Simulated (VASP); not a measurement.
# EuIn in VASP: single point with PBE

Aim: the single point of EuIn with PBE.

All numbers are computed with VASP 6.6.1; they aren't measurements. Logs are shortened: lines on timing, memory, paths and dates and some standing lists are left out, and cuts for length are marked.

**1. The cell of the first run**

The typed cell holds 4 atoms: a = 4.222 Å, b = 4.222 Å, c = 6.804 Å, α = 90.00°, β = 90.00°, γ = 120.00°.

**2. Single point, PBE, collinear spin, ferromagnetic start**

Contents of INCAR:

```
ALGO = Normal
EDIFF = 1E-6
ENCUT = 520
GGA = PE
ISIF = 2
ISMEAR = -1
ISPIN = 2
LASPH = T
LCHARG = T
LELF = T
LMAXMIX = 6
LORBIT = 11
LREAL = F
LVHAR = T
LWAVE = F
MAGMOM = 0 0 7 7
NBANDS = 42
NELM = 150
PREC = Accurate
SIGMA = 0.1
```

Contents of KPOINTS:

```
k-points
0
Gamma
  7 7 4
```

Contents of POSCAR:

```
EuIn
1.0
    4.2223426400      0.0000000000      0.0000000000
   -2.1111713200      3.6566583200      0.0000000000
    0.0000000000      0.0000000000      6.8037918100
In Eu
2 2
Direct
    0.3333000000      0.6667000000      0.0000000000
    0.6666000000      0.3333000000      0.5000000000
    0.3333000000      0.6667000000      0.3750000000
    0.6666000000      0.3333000000      0.8750000000
```

Potentials or basis: VASP PAW PBE potentials, release 64 (In_d, Eu).

Run with:

```
$ cat potpaw_PBE.64/In_d/POTCAR potpaw_PBE.64/Eu/POTCAR > POTCAR
$ mpirun -np 1 vasp_std > vasp.out
```

OUTCAR:

```text
EDIFF = 1E-6
   ENCUT = 520
   GGA = PE
   ISIF = 2
   ISMEAR = -1
   ISPIN = 2
   LASPH = T
   LORBIT = 11
   LREAL = F
   NELM = 150
   PREC = Accurate

 ion  position               nearest neighbor table
   1  0.333  0.667  0.000-   3 2.55   4 2.58   4 2.58   4 2.58
   2  0.667  0.333  0.500-   4 2.55   3 2.58   3 2.58   3 2.58
   3  0.333  0.667  0.375-   1 2.55   2 2.58   2 2.58   2 2.58
   4  0.667  0.333  0.875-   2 2.55   1 2.58   1 2.58   1 2.58

  LATTYP: Found a hexagonal cell.
 ALAT       =     4.2223426400
 C/A-ratio  =     1.6113784195

  Lattice vectors:

 A1 = (   4.2223426400,   0.0000000000,   0.0000000000)
 A2 = (  -2.1111713200,   3.6566583200,   0.0000000000)
 A3 = (   0.0000000000,   0.0000000000,   6.8037918100)

Analysis of symmetry for initial positions (statically):
=====================================================================
 Subroutine PRICEL returns:
 Original cell was already a primitive cell.

 Routine SETGRP: Setting up the symmetry group for a
 hexagonal supercell.

 Subroutine GETGRP returns: Found  4 space group operations
 (whereof  1 operations were pure point group operations)
 out of a pool of 24 trial point group operations.

The static configuration has the point symmetry C_1 .
 The point group associated with its full space group is C_2v.

Analysis of symmetry for dynamics (positions and initial velocities):
=====================================================================
 Subroutine PRICEL returns:
 Original cell was already a primitive cell.

 Routine SETGRP: Setting up the symmetry group for a
 hexagonal supercell.

 Subroutine GETGRP returns: Found  4 space group operations
 (whereof  1 operations were pure point group operations)
 out of a pool of 24 trial point group operations.

The dynamic configuration has the point symmetry C_1 .
 The point group associated with its full space group is C_2v.

Analysis of structural, dynamic, and magnetic symmetry:
=====================================================================
 Subroutine PRICEL returns:
 Original cell was already a primitive cell.

 Routine SETGRP: Setting up the symmetry group for a
 hexagonal supercell.

 Subroutine GETGRP returns: Found  4 space group operations
 (whereof  1 operations were pure point group operations)
 out of a pool of 24 trial point group operations.

The overall configuration has the point symmetry C_1 .
 The point group associated with its full space group is C_2v.
[... 130 lines left out ...]
   AEXX    =    0.0000 exact exchange contribution
   IVDW    =     0    specifies the selected vdW correction
   LEPSILON=     F    determine dielectric tensor
   LRPA    =     F    only Hartree local field effects (RPA)
 spin polarized calculation
  energy-cutoff  :      520.00
  volume of cell :      105.05
 maximum number of plane-waves:      2852
   NGX = 15   NGY = 15   NGZ = 25

 number of electron      60.0000005 magnetization      14.9921861

 Free energy of the ion-electron system (eV)
  ---------------------------------------------------
  ext. energy  EPLUGINS =         0.00000000
  ---------------------------------------------------
  free energy    TOTEN  =       -20.08860001 eV

  energy without entropy =      -19.87797105  energy(sigma->0) =      -19.98328553

 E-fermi :   5.4885     XC(G=0): -10.3575

 val. band max:        5.4805632236   @ k =   0.0000   0.1429   0.2500
 cond. band min:       5.4980353135   @ k =   0.4286   0.0000   0.5000
 fundamental gap:      0.0174720899
 Fermi energy:         5.4885212343

 spin component 1

 k-point     1 :       0.0000    0.0000    0.0000
  band No.  band energies     occupation
      1     -35.9907      1.00000
      2     -35.9743      1.00000
      3     -15.2112      1.00000
      4     -15.1103      1.00000
      5     -15.1034      1.00000
      6     -15.1029      1.00000
[... 1069 lines left out ...]
     41       7.4800      0.00000
     42       7.6957      0.00000

 [... further k-points ...]

 spin component 2

 k-point     1 :       0.0000    0.0000    0.0000
  band No.  band energies     occupation
      1     -32.9080      1.00000
      2     -32.8863      1.00000
      3     -13.0626      1.00000
      4     -13.0518      1.00000
      5     -13.0512      1.00000
      6     -13.0498      1.00000
[... 1069 lines left out ...]
     41       9.8514      0.00000
     42       9.8765      0.00000

 [... further k-points ...]

------------------------ aborting loop because EDIFF is reached ----------------------------------------

  FORCE on cell =-STRESS in cart. coord.  units (eV):
  Direction    XX          YY          ZZ          XY          YZ          ZX
  --------------------------------------------------------------------------------------
  -------------------------------------------------------------------------------------
  Total       24.5030180     24.5252009     26.3102876      0.0000000      0.0000000      0.0000000
  in kB      373.7156550    374.0539846    401.2798077      0.0000000      0.0000000      0.0000000
  external PRESSURE =     383.0164824 kB  Pullay stress =       0.0000000 kB

 VOLUME and BASIS-vectors are now :
 -----------------------------------------------------------------------------
  energy-cutoff  :      520.00
  volume of cell :      105.05
      direct lattice vectors                 reciprocal lattice vectors
     4.222342640  0.000000000  0.000000000     0.236835351  0.136736866  0.000000000
    -2.111171320  3.656658320  0.000000000     0.000000000  0.273473733  0.000000000
     0.000000000  0.000000000  6.803791810     0.000000000  0.000000000  0.146976866

 POSITION                                       TOTAL-FORCE (eV/Angst)
 -----------------------------------------------------------------------------------
     -0.00021      2.43789      0.00000        -0.000000     -0.003191     -0.544809
      2.11096      1.21876      3.40190         0.000000      0.003191     -0.544809
     -0.00021      2.43789      2.55142         0.000000     -0.003234      0.544809
      2.11096      1.21876      5.95332         0.000000      0.003234      0.544809
 -----------------------------------------------------------------------------------
    total drift:                                0.000001      0.000000      0.000950

  FREE ENERGIE OF THE ION-ELECTRON SYSTEM (eV)
  ---------------------------------------------------
  free  energy   TOTEN  =       -20.0886000055 eV

  energy  without entropy=      -19.8779710520  energy(sigma->0) =      -19.98328553

 total charge

# of ion       s       p       d       f       tot
--------------------------------------------------
    1        1.171   0.841   9.858   0.000  11.870
    2        1.171   0.841   9.858   0.000  11.870
    3        2.084   5.744   0.752   6.546  15.126
    4        2.084   5.744   0.752   6.546  15.126
--------------------------------------------------
tot          6.510  13.170  21.220  13.091  53.991

 magnetization (x)

# of ion       s       p       d       f       tot
--------------------------------------------------
    1       -0.011   0.215   0.018   0.000   0.222
    2       -0.011   0.215   0.018   0.000   0.222
    3       -0.002  -0.078   0.257   6.498   6.675
    4       -0.002  -0.078   0.257   6.498   6.675
--------------------------------------------------
tot         -0.027   0.275   0.549  12.997  13.794
```

It took 11 min on 1 thread of Intel Xeon Platinum 8488C (Sapphire Rapids), shared host; peak memory 0.5 GiB.

Results:

| Item | Value |
| --- | --- |
| Free energy | -20.0886 eV |
| Pressure | 38.3 GPa |
| Largest force | 0.545 eV/Å |
| Net moment | 14.99 μB per cell |
| Site moments | In +0.22; Eu +6.67 μB |
| Valence electrons inside the program's atomic spheres | In 11.87; Eu 15.13 |

Forces on the atoms (eV/Å):
```
In   0.000 -0.003 -0.545
In   0.000  0.003 -0.545
Eu   0.000 -0.003  0.545
Eu   0.000  0.003  0.545
```

Caveat: the cell stands under pressure; spin-orbit coupling is left out, which moves the levels of the heavy elements; semilocal functionals describe open f shells poorly, which spoils levels, moments and volumes. The state reached can hang on the start; a lower one may exist.
